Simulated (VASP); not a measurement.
OSZICAR of a VASP run on ZrSe₂ (1T layered):

OSZICAR:
```
       N       E                     dE             d eps       ncg     rms          rms(c)
DAV:   1     0.143519326315E+03    0.14352E+03   -0.10331E+04  1600   0.112E+03
DAV:   2    -0.155437035753E+02   -0.15906E+03   -0.15700E+03  2096   0.282E+02
DAV:   3    -0.229869092648E+02   -0.74432E+01   -0.74326E+01  2768   0.567E+01
DAV:   4    -0.231220196412E+02   -0.13511E+00   -0.13509E+00  2056   0.687E+00
DAV:   5    -0.231256954255E+02   -0.36758E-02   -0.36757E-02  2552   0.785E-01    0.150E+01
DAV:   6    -0.217564012306E+02    0.13693E+01   -0.68605E+00  1912   0.138E+01    0.630E+00
DAV:   7    -0.216663470268E+02    0.90054E-01   -0.54309E-01  1856   0.427E+00    0.290E+00
DAV:   8    -0.216552460863E+02    0.11101E-01   -0.10939E-01  2248   0.190E+00    0.526E-01
DAV:   9    -0.216541906284E+02    0.10555E-02   -0.13854E-02  1960   0.905E-01    0.216E-01
DAV:  10    -0.216541915243E+02   -0.89586E-06   -0.18287E-03  2456   0.261E-01    0.898E-02
DAV:  11    -0.216541490404E+02    0.42484E-04   -0.37371E-04  2032   0.103E-01    0.262E-02
DAV:  12    -0.216541469747E+02    0.20657E-05   -0.43489E-05  2040   0.429E-02    0.417E-03
DAV:  13    -0.216541462254E+02    0.74927E-06   -0.48115E-06  2160   0.109E-02    0.221E-03
DAV:  14    -0.216541462559E+02   -0.30544E-07   -0.43387E-07  2272   0.362E-03    0.831E-04
DAV:  15    -0.216541462655E+02   -0.95488E-08   -0.91292E-08  1976   0.159E-03
   1 F= -.21654146E+02 E0= -.21654028E+02  d E =-.216541E+02
       N       E                     dE             d eps       ncg     rms          rms(c)
DAV:   1    -0.216541476035E+02   -0.13475E-05   -0.98016E-05  1616   0.476E-02    0.577E-03
DAV:   2    -0.216541479167E+02   -0.31324E-06   -0.38987E-06  2104   0.998E-03    0.237E-03
DAV:   3    -0.216541479082E+02    0.84863E-08   -0.47035E-08  1960   0.133E-03
   2 F= -.21654148E+02 E0= -.21654030E+02  d E =-.164275E-05
       N       E                     dE             d eps       ncg     rms          rms(c)
DAV:   1    -0.216541481577E+02   -0.24093E-06   -0.81123E-05  1648   0.434E-02    0.534E-03
DAV:   2    -0.216541484084E+02   -0.25071E-06   -0.31803E-06  2088   0.904E-03    0.224E-03
DAV:   3    -0.216541484022E+02    0.61177E-08   -0.35841E-08  1936   0.119E-03
   3 F= -.21654148E+02 E0= -.21654031E+02  d E =-.494008E-06
```

Question: Which electronic solver shows in the log?

Answer: It is blocked Davidson (ALGO = Normal, or the opening steps of other solvers). The INCAR had ALGO = Normal.

Question: Can the final energy be trusted as converged?

Answer: Self-consistency was reached. It stopped with EDIFF = 1E-8, NELM = 100, NSW = 30 and EDIFFG = -0.001 after 3 ionic steps (LDA (Ceperley-Alder, Perdew-Zunger), plane waves, VASP's LDA PAW potentials (set 64)).

The compound is ZrSe2 in the 1T layered structure. This run relaxes the ions in a fixed cell. Symmetry was kept, so distortions that lower it aren't found. The start is the result of an earlier pass.
